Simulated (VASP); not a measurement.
# Cs2PdCl4 (P4/mmm) in VASP: single point with r2SCAN

Aim: the single point of Cs2PdCl4 with r2SCAN.

All numbers are computed with VASP 6.6.1; they aren't measurements. Logs are shortened: lines on timing, memory, paths and dates and some standing lists are left out, and cuts for length are marked.

## 1. The cell of the first run

It takes space group P4/mmm (No. 123, tetragonal). The conventional cell has a = 7.237 Å, b = 7.237 Å, c = 4.214 Å, α = 90.00°, β = 90.00°, γ = 90.00°. Within 4.4 Å of Cs (site symmetry mmm) lie 8 Cl at 3.32 Å and 4 Pd at 4.19 Å and 2 Cs at 4.21 Å. Within 3.1 Å of Pd (site symmetry 4/mmm) lie 4 Cl at 2.35 Å. Cl (site symmetry m2m) has 1 Pd at 2.35 Å within 3.1 Å.

## 2. Single point, r2SCAN

POSCAR reads:

```
Cs2PdCl4
1.0
    7.2365410000      0.0000000000      0.0000000000
    0.0000000000      7.2365410000      0.0000000000
    0.0000000000      0.0000000000      4.2144630000
Cs Pd Cl
2 1 4
Direct
    0.0000000000      0.5000000000      0.5000000000
    0.5000000000      0.0000000000      0.5000000000
    0.0000000000      0.0000000000      0.0000000000
    0.2300000000      0.2300000000      0.0000000000
    0.7700000000      0.2300000000      0.0000000000
    0.7700000000      0.7700000000      0.0000000000
    0.2300000000      0.7700000000      0.0000000000
```

INCAR.step1 reads:

```
PREC = Accurate ; ENCUT = 520
ISMEAR = -1 ; SIGMA = 0.1
LREAL = F ; LASPH = T
NELM = 80 ; NBANDS = 37
GGA = PE ; ALGO = Normal
EDIFF = 1E-4 ; LWAVE = T
LCHARG = F
```

INCAR.step2 reads:

```
PREC = Accurate ; ENCUT = 520
EDIFF = 1E-7 ; ISMEAR = -1
SIGMA = 0.1 ; LREAL = F
LASPH = T ; NELM = 80
ALGO = Normal ; ISIF = 2
LWAVE = F ; LCHARG = F
METAGGA = R2SCAN ; LMIXTAU = T
NBANDS = 37 ; ISTART = 1
```

KPOINTS reads:

```
regular mesh
0
Gamma
  4 4 6
```

Potentials or basis: VASP PAW PBE potentials, release 64 (Cs_sv, Pd, Cl).

Command:

```sh
> cat potpaw_PBE.64/Cs_sv/POTCAR potpaw_PBE.64/Pd/POTCAR potpaw_PBE.64/Cl/POTCAR > POTCAR
> cp INCAR.step1 INCAR
> mpirun -np 1 vasp_std > vasp.out
> cp INCAR.step2 INCAR
> mpirun -np 1 vasp_std > vasp.out
```

OUTCAR:

```text
PREC = Accurate
   ENCUT = 520
   EDIFF = 1E-7
   ISMEAR = -1
   LREAL = F
   LASPH = T
   NELM = 80
   ISIF = 2
   METAGGA = R2SCAN
   ISTART = 1

 ion  position               nearest neighbor table
   1  0.000  0.500  0.500-
   2  0.500  0.000  0.500-
   3  0.000  0.000  0.000-   4 2.35   5 2.35   6 2.35   7 2.35
   4  0.230  0.230  0.000-   3 2.35
   5  0.770  0.230  0.000-   3 2.35
   6  0.770  0.770  0.000-   3 2.35
   7  0.230  0.770  0.000-   3 2.35

  LATTYP: Found a simple tetragonal cell.
 ALAT       =     7.2365410000
 C/A-ratio  =     0.5823863915

  Lattice vectors:

 A1 = (   7.2365410000,   0.0000000000,   0.0000000000)
 A2 = (   0.0000000000,   7.2365410000,   0.0000000000)
 A3 = (   0.0000000000,   0.0000000000,   4.2144630000)

Analysis of symmetry for initial positions (statically):
=====================================================================
 Subroutine PRICEL returns:
 Original cell was already a primitive cell.

 Routine SETGRP: Setting up the symmetry group for a
 simple tetragonal supercell.

 Subroutine GETGRP returns: Found 16 space group operations
 (whereof 16 operations were pure point group operations)
 out of a pool of 16 trial point group operations.

The static configuration has the point symmetry D_4h.

Analysis of symmetry for dynamics (positions and initial velocities):
=====================================================================
 Subroutine PRICEL returns:
 Original cell was already a primitive cell.

 Routine SETGRP: Setting up the symmetry group for a
 simple tetragonal supercell.

 Subroutine GETGRP returns: Found 16 space group operations
 (whereof 16 operations were pure point group operations)
 out of a pool of 16 trial point group operations.

The dynamic configuration has the point symmetry D_4h.

 Subroutine INISYM returns: Found 16 space group operations
 (whereof 16 operations are pure point group operations),
 and found     1 'primitive' translations

----------------------------------------------------------------------------------------

                                     Primitive cell

  volume of cell :     220.7010

  direct lattice vectors                    reciprocal lattice vectors
     7.236541000  0.000000000  0.000000000     0.138187568  0.000000000  0.000000000
     0.000000000  7.236541000  0.000000000     0.000000000  0.138187568  0.000000000
     0.000000000  0.000000000  4.214463000     0.000000000  0.000000000  0.237278154

  length of vectors
     7.236541000  7.236541000  4.214463000     0.138187568  0.138187568  0.237278154

  position of ions in fractional coordinates (direct lattice)
     0.000000000  0.500000000  0.500000000
     0.500000000  0.000000000  0.500000000
     0.000000000  0.000000000  0.000000000
     0.230000000  0.230000000  0.000000000
     0.770000000  0.230000000  0.000000000
     0.770000000  0.770000000  0.000000000
     0.230000000  0.770000000  0.000000000

  ion indices of the primitive-cell ions
   primitive index   ion index
                 1           1
                 2           2
                 3           3
                 4           4
                 5           5
                 6           6
                 7           7

----------------------------------------------------------------------------------------

 KPOINTS: regular mesh

Automatic generation of k-mesh.
 Grid dimensions read from file:
 generate k-points for:    4    4    6

 Generating k-lattice:

  Cartesian coordinates                     Fractional coordinates (reciprocal lattice)
     0.034546892  0.000000000  0.000000000     0.250000000  0.000000000  0.000000000
     0.000000000  0.034546892  0.000000000     0.000000000  0.250000000  0.000000000
     0.000000000  0.000000000  0.039546359     0.000000000  0.000000000  0.166666667

  Length of vectors
     0.034546892  0.034546892  0.039546359

  Shift w.r.t. Gamma in fractional coordinates (k-lattice)
     0.000000000  0.000000000  0.000000000

 Subroutine IBZKPT returns following result:
 ===========================================

 Found     24 irreducible k-points:

 Following reciprocal coordinates:
            Coordinates               Weight
  0.000000  0.000000  0.000000      1.000000
  0.250000  0.000000  0.000000      4.000000
  0.500000  0.000000  0.000000      2.000000
  0.250000  0.250000  0.000000      4.000000
  0.500000  0.250000  0.000000      4.000000
  0.500000  0.500000  0.000000      1.000000
[... 16 lines left out ...]
  0.500000  0.250000  0.500000      4.000000
  0.500000  0.500000  0.500000      1.000000
   k-points           NKPTS =     24   k-points in BZ     NKDIM =     24   number of bands    NBANDS=     37
   number of dos      NEDOS =    301   number of ions     NIONS =      7
   total plane-waves  NPLWV =  93312
   dimension x,y,z NGX =    54 NGY =   54 NGZ =   32
   dimension x,y,z NGXF=   108 NGYF=  108 NGZF=   64
   ions per type =               2   1   4
   NGX,Y,Z   is equivalent  to a cutoff of  12.41, 12.41, 12.62 a.u.
   NGXF,Y,Z  is equivalent  to a cutoff of  24.81, 24.81, 25.25 a.u.
 SYSTEM =  unknown system
   PREC   = accura    normal or accurate (medium, high low for compatibility)
   ISTART =      1    job   : 0-new  1-cont  2-samecut
   ICHARG =      0    charge: 1-file 2-atom 10-const
   ISPIN  =      1    spin polarized calculation?
   LNONCOLLINEAR =      F non collinear calculations
   LSORBIT =      F    spin-orbit coupling
   LASPH  =      T    aspherical Exc in radial PAW
   ENCUT  =  520.0 eV  38.22 Ry    6.18 a.u.  13.46 13.46  7.84*2*pi/ulx,y,z
   NELM   =     80;   NELMIN=  2; NELMDL=  0     # of ELM steps
   EDIFF  = 0.1E-06   stopping-criterion for ELM
   LREAL  =      F    real-space projection
   EDIFFG = 0.1E-05   stopping-criterion for IOM
   NSW    =      0    number of steps for IOM
   IBRION =     -1    ionic relax: 0-MD 1-quasi-New 2-CG
   NFREE  =      0    steps in history (QN), initial steepest desc. (CG)
   ISIF   =      2    stress and relaxation
   ISYM   =      2    0-nonsym 1-usesym 2-fastsym
   POTIM  = 0.5000    time-step for ionic-motion
   TEBEG  =    0.0;   TEEND  =   0.0 temperature during run
   PSTRESS=    0.0 pullay stress
   NELECT =      56.0000    total number of electrons
   NUPDOWN=      -1.0000    fix difference up-down
   EMIN   =  10.00;   EMAX   =-10.00  energy-range for DOS
   EFERMI =   0.00;   METHOD = LEGACY
   ISMEAR =    -1;   SIGMA  =   0.10  broadening in eV -4-tet -1-fermi 0-gaus
   EFERMI_NEDOS =   21; number of points for ismear=-14 and -15
   IALGO  =     38    algorithm
   IMIX   =      4    mixing-type and parameters
     AMIX     =   0.40;   BMIX     =  1.00
     AMIX_MAG =   1.60;   BMIX_MAG =  1.00
  volume/ion in A,a.u.               =      31.53       212.77
  Fermi-wavevector in a.u.,A,eV,Ry     =   1.036421  1.958551 14.614941  1.074168
  Thomas-Fermi vector in A             =   2.170811
   LORBIT       =      0    0 simple, 1 ext, 2 COOP (PROOUT), +10 PAW based schemes
   METAGGA = R2SCAN    functional components
   LHFCALC =     F    Hartree Fock is set to
   AEXX    =    0.0000 exact exchange contribution
   IVDW    =     0    specifies the selected vdW correction
   LEPSILON=     F    determine dielectric tensor
   LRPA    =     F    only Hartree local field effects (RPA)
 non-spin polarized calculation
  energy-cutoff  :      520.00
  volume of cell :      220.70
 maximum number of plane-waves:      5967
 NGX is ok and might be reduce to    54
   NGX = 27   NGY = 27   NGZ = 15

 number of electron      55.9999987 magnetization

 Free energy of the ion-electron system (eV)
  ---------------------------------------------------
  ext. energy  EPLUGINS =         0.00000000
  ---------------------------------------------------
  free energy    TOTEN  =      -108.17784400 eV

  energy without entropy =     -108.17756638  energy(sigma->0) =     -108.17770519

 E-fermi :   1.0385     XC(G=0):  -8.5546

 val. band max:        0.1180718703   @ k =   0.5000   0.5000   0.5000
 cond. band min:       1.7706498357   @ k =   0.5000   0.5000   0.0000
 fundamental gap:      1.6525779653
 Fermi energy:         1.0384677998

 k-point     1 :       0.0000    0.0000    0.0000
  band No.  band energies     occupation
      1     -19.6560      2.00000
      2     -19.6063      2.00000
      3     -14.5695      2.00000
      4     -14.3178      2.00000
      5     -14.3178      2.00000
      6     -14.1687      2.00000
[... 29 lines left out ...]
     36       8.5936      0.00000
     37       8.8630      0.00000

 k-point     2 :       0.2500    0.0000    0.0000
  band No.  band energies     occupation
      1     -19.6485      2.00000
      2     -19.6134      2.00000
      3     -14.5893      2.00000
      4     -14.2987      2.00000
      5     -14.2974      2.00000
      6     -14.1905      2.00000
[... 29 lines left out ...]
     36       8.4178      0.00000
     37       8.6591      0.00000

 k-point     3 :       0.5000    0.0000    0.0000
  band No.  band energies     occupation
      1     -19.6312      2.00000
      2     -19.6303      2.00000
      3     -14.6068      2.00000
      4     -14.2819      2.00000
      5     -14.2571      2.00000
      6     -14.2322      2.00000
[... 29 lines left out ...]
     36       8.2018      0.00000
     37       8.2446      0.00000
[... 761 lines left out ...]
 k-point    23 :       0.5000    0.2500    0.5000
  band No.  band energies     occupation
      1     -19.5456      2.00000
      2     -19.5456      2.00000
      3     -14.5870      2.00000
      4     -14.2900      2.00000
      5     -14.2156      2.00000
      6     -14.1844      2.00000
[... 29 lines left out ...]
     36       8.7251      0.00000
     37       9.2157      0.00000

 k-point    24 :       0.5000    0.5000    0.5000
  band No.  band energies     occupation
      1     -19.5456      2.00000
      2     -19.5456      2.00000
      3     -14.5484      2.00000
      4     -14.2605      2.00000
      5     -14.2605      2.00000
      6     -14.2151      2.00000
[... 29 lines left out ...]
     36       8.8061      0.00000
     37       9.1802      0.00000

------------------------ aborting loop because EDIFF is reached ----------------------------------------

  FORCE on cell =-STRESS in cart. coord.  units (eV):
  Direction    XX          YY          ZZ          XY          YZ          ZX
  --------------------------------------------------------------------------------------
  -------------------------------------------------------------------------------------
  Total        2.4504125      2.4504125      5.8563973      0.0000000      0.0000000      0.0000000
  in kB       17.7887517     17.7887517     42.5144747      0.0000000      0.0000000      0.0000000
  external PRESSURE =      26.0306594 kB  Pullay stress =       0.0000000 kB

 VOLUME and BASIS-vectors are now :
 -----------------------------------------------------------------------------
  energy-cutoff  :      520.00
  volume of cell :      220.70
      direct lattice vectors                 reciprocal lattice vectors
     7.236541000  0.000000000  0.000000000     0.138187568  0.000000000  0.000000000
     0.000000000  7.236541000  0.000000000     0.000000000  0.138187568  0.000000000
     0.000000000  0.000000000  4.214463000     0.000000000  0.000000000  0.237278154

 POSITION                                       TOTAL-FORCE (eV/Angst)
 -----------------------------------------------------------------------------------
      0.00000      3.61827      2.10723         0.000000      0.000000      0.000000
      3.61827      0.00000      2.10723         0.000000      0.000000      0.000000
      0.00000      0.00000      0.00000         0.000000      0.000000      0.000000
      1.66440      1.66440      0.00000        -0.306352     -0.306352     -0.000000
      5.57214      1.66440      0.00000         0.306352     -0.306352      0.000000
      5.57214      5.57214      0.00000         0.306352      0.306352      0.000000
      1.66440      5.57214      0.00000        -0.306352      0.306352     -0.000000
 -----------------------------------------------------------------------------------
    total drift:                                0.000000     -0.000000     -0.000000

  FREE ENERGIE OF THE ION-ELECTRON SYSTEM (eV)
  ---------------------------------------------------
  free  energy   TOTEN  =      -108.1778439966 eV

  energy  without entropy=     -108.1775663827  energy(sigma->0) =     -108.17770519
```

It took 11 min on 1 thread of Intel Xeon Platinum 8259CL at 2.50GHz (Skylake/Cascade Lake), shared host; peak memory 0.44 GiB.

What came out:

```yaml
Free_energy: -108.1778 eV
Pressure: 2.6 GPa
Largest_force: 0.433 eV/Å
Band_gap_on_the_k_mesh: 1.65 eV (least direct gap 1.70 eV)
```

Forces in eV/Å, atoms in the order of the input:
```
Cs   0.000  0.000  0.000
Cs   0.000  0.000  0.000
Pd   0.000  0.000  0.000
Cl  -0.306 -0.306  0.000
Cl   0.306 -0.306  0.000
Cl   0.306  0.306  0.000
Cl  -0.306  0.306  0.000
```

Stress tensor (GPa, compression positive):
```
1.78 0.00 0.00
0.00 1.78 0.00
0.00 0.00 4.25
```

Caveat: the PAW data sets were made with another functional, which shifts forces and pressure a little; spin-orbit coupling is left out, which moves the levels of the heavy elements.
